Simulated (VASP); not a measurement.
Input of a VASP 6.6.1 run:

Contents of INCAR:

```
SYSTEM = Rb2CaY2AsS4N2
  ALGO = Fast
  EDIFF = 1E-7
  ENCUT = 520
  GGA = PE
  ISIF = 2
  ISMEAR = -1
  LASPH = .True.
  LCHARG = .False.
  LREAL = .False.
  LWAVE = .False.
  NBANDS = 56
  NELM = 100
  PREC = Accurate
  SIGMA = 0.1
```

The input KPOINTS:

```
k-points
0
Gamma
  4 4 1
  0 0 0
```

File POSCAR:

```
Rb2CaY2AsS4N2
1.0
   -3.9388180000     -0.0650560000     -0.0247150000
    2.0257480000      3.6275030000     -0.0031240000
   -0.1220420000      0.0882740000    -19.5552050000
Ca As N Y Rb S
1 1 2 2 2 4
Direct
    0.3572394392      0.6003367239      0.8299420218
    0.0351157819      0.9474992364      0.9496813317
    0.6982398364      0.2736380350      0.7964394726
    0.1122220708      0.9727330485      0.8598983551
    0.3952873706      0.9405315850      0.5043916570
    0.7735658885      0.6032323821      0.1285749662
    0.7516742930      0.6040207680      0.6834829606
    0.0864255720      0.2932753260      0.3121573412
    0.7750428402      0.6055632427      0.4295229345
    0.0626441335      0.2982640204      0.0627562827
    0.0818392566      0.2480182357      0.5744867177
    0.4342685930      0.9350885442      0.2073122136
```

Potentials or basis: VASP PAW PBE potentials, release 64 (Ca_sv, As, N, Y_sv, Rb_sv, S).

Command:

```console
$ cat potpaw_PBE.64/Ca_sv/POTCAR potpaw_PBE.64/As/POTCAR potpaw_PBE.64/N/POTCAR potpaw_PBE.64/Y_sv/POTCAR potpaw_PBE.64/Rb_sv/POTCAR potpaw_PBE.64/S/POTCAR > POTCAR
$ mpirun -np 1 vasp_std > vasp.out
```

(1) What does it give for the largest force?

(2) What does it give for the band gap on the k mesh?

(3) What does it give for the pressure?

## Answers

(1) 2.073 eV/Å.

(2) none (metal or under the smearing width).

(3) 5.0 GPa.

Caveat: the k mesh is coarse (spacing up to 0.46 Å⁻¹), so the values aren't converged.

Time and hardware: the PBE single point behind this (12 atoms in its input) took 23 min of wall time on one MPI rank of Intel Xeon Platinum 8488C (Sapphire Rapids). The host was shared, so the time is rough.
